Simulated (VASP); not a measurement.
# Ba8Ti8O23 (a cell with a defect) in VASP: single point with PBE

Aim: the single point of Ba8Ti8O23 (a cell with a defect) with PBE.

Everything below comes from runs of VASP 6.6.1. Logs are shortened: lines on timing, memory, paths and dates and some standing lists are left out, and cuts for length are marked.

**1. The cell of the first run**

The cell holds a defect, 39 atoms: a = 8.012 Å, b = 8.012 Å, c = 8.012 Å, α = 90.00°, β = 90.00°, γ = 90.00°.

**2. Single point, PBE**

Contents of INCAR:

```
ALGO = Normal
EDIFF = 1E-6
ENCUT = 520
GGA = PE
ISIF = 2
ISMEAR = 0
LASPH = T
LCHARG = T
LELF = T
LREAL = Auto
LUSENCCL = F
LVHAR = T
LWAVE = F
NBANDS = 182
NELECT = 312.0
NELM = 80
PREC = Accurate
SIGMA = 0.01
```

Contents of KPOINTS:

```
k-points
0
Gamma
  2 2 2
```

Contents of POSCAR:

```
Ba8Ti8O23
1.0
    8.0120000000      0.0000000000      0.0000000000
    0.0000000000      8.0120000000      0.0000000000
    0.0000000000      0.0000000000      8.0120000000
Ba Ti O
8 8 23
Direct
    0.2500000000      0.2554593520      0.2554593520
    0.2500000000      0.2554593520      0.7445406480
    0.2500000000      0.7445406480      0.2554593520
    0.2500000000      0.7445406480      0.7445406480
    0.7500000000      0.2554742246      0.2554742246
    0.7500000000      0.2554742246      0.7445257754
    0.7500000000      0.7445257754      0.2554742246
    0.7500000000      0.7445257754      0.7445257754
   -0.0216727654      0.0000000000      0.0000000000
    0.0026129629      0.0000000000      0.5000000000
    0.0026129629      0.5000000000      0.0000000000
   -0.0003363654      0.5000000000      0.5000000000
    0.5216727654      0.0000000000      0.0000000000
    0.4973870371      0.0000000000      0.5000000000
    0.4973870371      0.5000000000      0.0000000000
    0.5003363654      0.5000000000      0.5000000000
    0.2500000000      0.0000000000      0.5000000000
    0.2500000000      0.5000000000      0.0000000000
    0.2500000000      0.5000000000      0.5000000000
    0.7500000000      0.0000000000      0.0000000000
    0.7500000000      0.0000000000      0.5000000000
    0.7500000000      0.5000000000      0.0000000000
    0.7500000000      0.5000000000      0.5000000000
    0.0115755350      0.2421004023      0.0000000000
   -0.0007501730      0.2490295261      0.5000000000
    0.0115755350      0.7578995977      0.0000000000
   -0.0007501730      0.7509704739      0.5000000000
    0.4884244650      0.2421004023      0.0000000000
    0.5007501730      0.2490295261      0.5000000000
    0.4884244650      0.7578995977      0.0000000000
    0.5007501730      0.7509704739      0.5000000000
    0.0115755350      0.0000000000      0.2421004023
    0.0115755350      0.0000000000      0.7578995977
   -0.0007501730      0.5000000000      0.2490295261
   -0.0007501730      0.5000000000      0.7509704739
    0.4884244650      0.0000000000      0.2421004023
    0.4884244650      0.0000000000      0.7578995977
    0.5007501730      0.5000000000      0.2490295261
    0.5007501730      0.5000000000      0.7509704739
```

Potentials or basis: VASP PAW PBE potentials, release 64 (Ba_sv, Ti_sv, O).

Run with:

```
cat potpaw_PBE.64/Ba_sv/POTCAR potpaw_PBE.64/Ti_sv/POTCAR potpaw_PBE.64/O/POTCAR > POTCAR
mpirun -np 1 vasp_std > vasp.out
```

OUTCAR:

```text
EDIFF = 1E-6
   ENCUT = 520
   GGA = PE
   ISIF = 2
   ISMEAR = 0
   LASPH = T
   LREAL = Auto
   NELECT = 312.0
   NELM = 80
   PREC = Accurate

 ion  position               nearest neighbor table
   1  0.250  0.255  0.255-  19 2.77  24 2.80  28 2.80  32 2.80  36 2.80  25 2.81  34 2.81  29 2.81
                            38 2.81  18 2.83  17 2.83  16 3.42  12 3.42  11 3.46  10 3.46  14 3.46
   2  0.250  0.255  0.745-  19 2.77  24 2.80  28 2.80  33 2.80  37 2.80  25 2.81  35 2.81  29 2.81
                            39 2.81  18 2.83  17 2.83  16 3.42  12 3.42  11 3.46  10 3.46  14 3.46
   3  0.250  0.745  0.255-  19 2.77  26 2.80  30 2.80  32 2.80  36 2.80  27 2.81  34 2.81  31 2.81
                            38 2.81  18 2.83  17 2.83  16 3.42  12 3.42  11 3.46  10 3.46  14 3.46
   4  0.250  0.745  0.745-  19 2.77  26 2.80  30 2.80  33 2.80  37 2.80  27 2.81  35 2.81  31 2.81
                            39 2.81  18 2.83  17 2.83  16 3.42  12 3.42  11 3.46  10 3.46  14 3.46
   5  0.750  0.255  0.255-  23 2.77  25 2.80  29 2.80  34 2.80  38 2.80  22 2.83  21 2.83  20 2.89
                            32 2.93  28 2.93  36 2.93  24 2.93  12 3.42  16 3.42  13 3.42   9 3.42
   6  0.750  0.255  0.745-  23 2.77  25 2.80  29 2.80  35 2.80  39 2.80  22 2.83  21 2.83  20 2.89
                            33 2.93  28 2.93  37 2.93  24 2.93  12 3.42  16 3.42  13 3.42   9 3.42
   7  0.750  0.745  0.255-  23 2.77  27 2.80  31 2.80  34 2.80  38 2.80  22 2.83  21 2.83  20 2.89
                            32 2.93  30 2.93  36 2.93  26 2.93  12 3.42  16 3.42  13 3.42   9 3.42
   8  0.750  0.745  0.745-  23 2.77  27 2.80  31 2.80  35 2.80  39 2.80  22 2.83  21 2.83  20 2.89
                            33 2.93  30 2.93  37 2.93  26 2.93  12 3.42  16 3.42  13 3.42   9 3.42
   9  0.978  0.000  0.000-  20 1.83  24 1.96  26 1.96  32 1.96  33 1.96   6 3.42   7 3.42   8 3.42
                             5 3.42   2 3.62   3 3.62   4 3.62   1 3.62
  10  0.003  0.000  0.500-  17 1.98  25 2.00  27 2.00  21 2.02  32 2.07  33 2.07   3 3.46   4 3.46
                             1 3.46   2 3.46   7 3.48   8 3.48   5 3.48   6 3.48
  11  0.003  0.500  0.000-  18 1.98  34 2.00  35 2.00  22 2.02  24 2.07  26 2.07   3 3.46   4 3.46
                             1 3.46   2 3.46   7 3.48   8 3.48   5 3.48   6 3.48
  12  1.000  0.500  0.500-  23 2.00  19 2.01  25 2.01  27 2.01  34 2.01  35 2.01   7 3.42   8 3.42
                             5 3.42   6 3.42   3 3.42   4 3.42   1 3.42   2 3.42
  13  0.522  0.000  0.000-  20 1.83  28 1.96  30 1.96  36 1.96  37 1.96   6 3.42   7 3.42   8 3.42
                             5 3.42   2 3.62   3 3.62   4 3.62   1 3.62
  14  0.497  0.000  0.500-  17 1.98  29 2.00  31 2.00  21 2.02  36 2.07  37 2.07   3 3.46   4 3.46
                             1 3.46   2 3.46   7 3.48   8 3.48   5 3.48   6 3.48
  15  0.497  0.500  0.000-  18 1.98  38 2.00  39 2.00  22 2.02  28 2.07  30 2.07   3 3.46   4 3.46
                             1 3.46   2 3.46   7 3.48   8 3.48   5 3.48   6 3.48
  16  0.500  0.500  0.500-  23 2.00  19 2.01  29 2.01  31 2.01  38 2.01  39 2.01   7 3.42   8 3.42
                             5 3.42   6 3.42   3 3.42   4 3.42   1 3.42   2 3.42
  17  0.250  0.000  0.500-  10 1.98  14 1.98   3 2.83   4 2.83   1 2.83   2 2.83
  18  0.250  0.500  0.000-  11 1.98  15 1.98   3 2.83   4 2.83   1 2.83   2 2.83
  19  0.250  0.500  0.500-  12 2.01  16 2.01   3 2.77   4 2.77   1 2.77   2 2.77
  20  0.750  0.000  0.000-   9 1.83  13 1.83   7 2.89   8 2.89   5 2.89   6 2.89
  21  0.750  0.000  0.500-  10 2.02  14 2.02   7 2.83   8 2.83   5 2.83   6 2.83
  22  0.750  0.500  0.000-  11 2.02  15 2.02   7 2.83   8 2.83   5 2.83   6 2.83
[... 15 lines left out ...]
  38  0.501  0.500  0.249-  15 2.00  16 2.01   5 2.80   7 2.80   1 2.81   3 2.81
  39  0.501  0.500  0.751-  15 2.00  16 2.01   6 2.80   8 2.80   2 2.81   4 2.81

  LATTYP: Found a simple cubic cell.
 ALAT       =     8.0120000000

  Lattice vectors:

 A1 = (   8.0120000000,   0.0000000000,   0.0000000000)
 A2 = (   0.0000000000,   8.0120000000,   0.0000000000)
 A3 = (   0.0000000000,   0.0000000000,   8.0120000000)

Analysis of symmetry for initial positions (statically):
=====================================================================
 Subroutine PRICEL returns:
 Original cell was already a primitive cell.

 Routine SETGRP: Setting up the symmetry group for a
 simple cubic supercell.

 Subroutine GETGRP returns: Found 16 space group operations
 (whereof  8 operations were pure point group operations)
 out of a pool of 48 trial point group operations.

The static configuration has the point symmetry C_4v.
 The point group associated with its full space group is D_4h.

Analysis of symmetry for dynamics (positions and initial velocities):
=====================================================================
 Subroutine PRICEL returns:
 Original cell was already a primitive cell.

 Routine SETGRP: Setting up the symmetry group for a
 simple cubic supercell.

 Subroutine GETGRP returns: Found 16 space group operations
 (whereof  8 operations were pure point group operations)
 out of a pool of 48 trial point group operations.

The dynamic configuration has the point symmetry C_4v.
 The point group associated with its full space group is D_4h.

 Subroutine INISYM returns: Found 16 space group operations
 (whereof  8 operations are pure point group operations),
 and found     1 'primitive' translations

[... 110 lines left out ...]
     0.000000000  0.000000000  0.062406390     0.000000000  0.000000000  0.500000000

  Length of vectors
     0.062406390  0.062406390  0.062406390

  Shift w.r.t. Gamma in fractional coordinates (k-lattice)
     0.000000000  0.000000000  0.000000000

 Subroutine IBZKPT returns following result:
 ===========================================

 Found      6 irreducible k-points:

 Following reciprocal coordinates:
            Coordinates               Weight
  0.000000  0.000000  0.000000      1.000000
  0.500000  0.000000  0.000000      1.000000
  0.000000  0.500000  0.000000      2.000000
  0.500000  0.500000  0.000000      2.000000
  0.000000  0.500000  0.500000      1.000000
  0.500000  0.500000  0.500000      1.000000
   k-points           NKPTS =      6   k-points in BZ     NKDIM =      6   number of bands    NBANDS=    182
   number of dos      NEDOS =    301   number of ions     NIONS =     39
   total plane-waves  NPLWV = 216000
   dimension x,y,z NGX =    60 NGY =   60 NGZ =   60
   dimension x,y,z NGXF=   120 NGYF=  120 NGZF=  120
   ions per type =               8   8  23
   NGX,Y,Z   is equivalent  to a cutoff of  12.45, 12.45, 12.45 a.u.
   NGXF,Y,Z  is equivalent  to a cutoff of  24.90, 24.90, 24.90 a.u.
 SYSTEM =  unknown system
   PREC   = accura    normal or accurate (medium, high low for compatibility)
   ISTART =      0    job   : 0-new  1-cont  2-samecut
   ICHARG =      2    charge: 1-file 2-atom 10-const
   ISPIN  =      1    spin polarized calculation?
   LNONCOLLINEAR =      F non collinear calculations
   LSORBIT =      F    spin-orbit coupling
   LASPH  =      T    aspherical Exc in radial PAW
   ENCUT  =  520.0 eV  38.22 Ry    6.18 a.u.  14.90 14.90 14.90*2*pi/ulx,y,z
   NELM   =     80;   NELMIN=  2; NELMDL= -5     # of ELM steps
   EDIFF  = 0.1E-05   stopping-criterion for ELM
   LREAL  =      T    real-space projection
   EDIFFG = 0.1E-04   stopping-criterion for IOM
   NSW    =      0    number of steps for IOM
   IBRION =     -1    ionic relax: 0-MD 1-quasi-New 2-CG
   NFREE  =      0    steps in history (QN), initial steepest desc. (CG)
   ISIF   =      2    stress and relaxation
   ISYM   =      2    0-nonsym 1-usesym 2-fastsym
   POTIM  = 0.5000    time-step for ionic-motion
   TEBEG  =    0.0;   TEEND  =   0.0 temperature during run
   PSTRESS=    0.0 pullay stress
   NELECT =     312.0000    total number of electrons
   NUPDOWN=      -1.0000    fix difference up-down
   EMIN   =  10.00;   EMAX   =-10.00  energy-range for DOS
   EFERMI =   0.00;   METHOD = LEGACY
   ISMEAR =     0;   SIGMA  =   0.01  broadening in eV -4-tet -1-fermi 0-gaus
   EFERMI_NEDOS =   21; number of points for ismear=-14 and -15
   IALGO  =     38    algorithm
   IMIX   =      4    mixing-type and parameters
     AMIX     =   0.40;   BMIX     =  1.00
     AMIX_MAG =   1.60;   BMIX_MAG =  1.00
  volume/ion in A,a.u.               =      13.19        88.99
  Fermi-wavevector in a.u.,A,eV,Ry     =   1.385858  2.618892 26.131385  1.920603
  Thomas-Fermi vector in A             =   2.510229
   LORBIT       =      0    0 simple, 1 ext, 2 COOP (PROOUT), +10 PAW based schemes
   GGA     = PE    functional components
   LHFCALC =     F    Hartree Fock is set to
   AEXX    =    0.0000 exact exchange contribution
   IVDW    =     0    specifies the selected vdW correction
   LEPSILON=     F    determine dielectric tensor
   LRPA    =     F    only Hartree local field effects (RPA)
 non-spin polarized calculation
 Gauss-broadening in eV      SIGMA  =   0.01
  energy-cutoff  :      520.00
  volume of cell :      514.31
 maximum number of plane-waves:     13854
 NGX is ok and might be reduce to    60
   NGX = 29   NGY = 29   NGZ = 29

 number of electron     311.9999854 magnetization

 Free energy of the ion-electron system (eV)
  ---------------------------------------------------
  ext. energy  EPLUGINS =         0.00000000
  ---------------------------------------------------
  free energy    TOTEN  =      -321.32234555 eV

  energy without entropy =     -321.32234555  energy(sigma->0) =     -321.32234555

 E-fermi :   3.8923     XC(G=0): -11.0771

 val. band max:        3.7880524207   @ k =   0.0000   0.0000   0.0000
 cond. band min:       5.4754128128   @ k =   0.0000   0.0000   0.0000
 fundamental gap:      1.6873603920
 Fermi energy:         3.8923376746

 k-point     1 :       0.0000    0.0000    0.0000
  band No.  band energies     occupation
      1     -53.0234      2.00000
      2     -53.0234      2.00000
      3     -53.0224      2.00000
      4     -53.0224      2.00000
      5     -52.9686      2.00000
      6     -52.9664      2.00000
[... 1015 lines left out ...]
    167       6.8175      0.00000
    168       6.8369      0.00000
 [bands above 168 left out]

------------------------ aborting loop because EDIFF is reached ----------------------------------------

  FORCE on cell =-STRESS in cart. coord.  units (eV):
  Direction    XX          YY          ZZ          XY          YZ          ZX
  --------------------------------------------------------------------------------------
  -------------------------------------------------------------------------------------
  Total       -0.4664392     -6.8766523     -6.8766523      0.0000000      0.0000000      0.0000000
  in kB       -1.4530575    -21.4222373    -21.4222373      0.0000000      0.0000000      0.0000000
  external PRESSURE =     -14.7658441 kB  Pullay stress =       0.0000000 kB

 VOLUME and BASIS-vectors are now :
 -----------------------------------------------------------------------------
  energy-cutoff  :      520.00
  volume of cell :      514.31
      direct lattice vectors                 reciprocal lattice vectors
     8.012000000  0.000000000  0.000000000     0.124812781  0.000000000  0.000000000
     0.000000000  8.012000000  0.000000000     0.000000000  0.124812781  0.000000000
     0.000000000  0.000000000  8.012000000     0.000000000  0.000000000  0.124812781

 POSITION                                       TOTAL-FORCE (eV/Angst)
 -----------------------------------------------------------------------------------
      2.00300      2.04674      2.04674         0.000000     -0.018041     -0.018041
      2.00300      2.04674      5.96526         0.000000     -0.018041      0.018041
      2.00300      5.96526      2.04674         0.000000      0.018041     -0.018041
      2.00300      5.96526      5.96526         0.000000      0.018041      0.018041
      6.00900      2.04686      2.04686         0.000000     -0.038674     -0.038674
      6.00900      2.04686      5.96514         0.000000     -0.038674      0.038674
[... 31 lines left out ...]
      4.01201      4.00600      1.99522         0.007798     -0.000000      0.004791
      4.01201      4.00600      6.01678         0.007798     -0.000000     -0.004791
 -----------------------------------------------------------------------------------
    total drift:                               -0.000000     -0.000000     -0.000000

  FREE ENERGIE OF THE ION-ELECTRON SYSTEM (eV)
  ---------------------------------------------------
  free  energy   TOTEN  =      -321.3223455505 eV

  energy  without entropy=     -321.3223455505  energy(sigma->0) =     -321.32234555
```

Wall time 4.5 min (1 × NVIDIA H100 80GB with 1 thread of AMD EPYC 7R13 (Zen 3), shared host); peak memory 1.7 GiB.

What came out:

```
Free energy   : -321.3223 eV
Largest force : 0.072 eV/Å
```

Forces on the atoms (eV/Å):
```
Ba   0.000 -0.018 -0.018
Ba   0.000 -0.018  0.018
Ba   0.000  0.018 -0.018
Ba   0.000  0.018  0.018
Ba   0.000 -0.039 -0.039
Ba   0.000 -0.039  0.039
Ba   0.000  0.039 -0.039
Ba   0.000  0.039  0.039
Ti   0.072  0.000  0.000
Ti   0.018  0.000  0.000
Ti   0.018  0.000  0.000
Ti  -0.007  0.000  0.000
Ti  -0.072  0.000  0.000
Ti  -0.018  0.000  0.000
Ti  -0.018  0.000  0.000
Ti   0.007  0.000  0.000
O    0.000  0.000  0.000
O    0.000  0.000  0.000
O    0.000  0.000  0.000
O    0.000  0.000  0.000
O    0.000  0.000  0.000
O    0.000  0.000  0.000
O    0.000  0.000  0.000
O   -0.017 -0.006  0.000
O   -0.008  0.005  0.000
O   -0.017  0.006  0.000
O   -0.008 -0.005  0.000
O    0.017 -0.006  0.000
O    0.008  0.005  0.000
O    0.017  0.006  0.000
O    0.008 -0.005  0.000
O   -0.017  0.000 -0.006
O   -0.017  0.000  0.006
O   -0.008  0.000  0.005
O   -0.008  0.000 -0.005
O    0.017  0.000 -0.006
O    0.017  0.000  0.006
O    0.008  0.000  0.005
O    0.008  0.000 -0.005
```

Caveat: the cell carries a net charge on a neutralising background, which shifts energy and pressure; the cell is charged against a uniform background, so pressure and absolute levels hang on convention; spin-orbit coupling is left out, which moves the levels of the heavy elements.
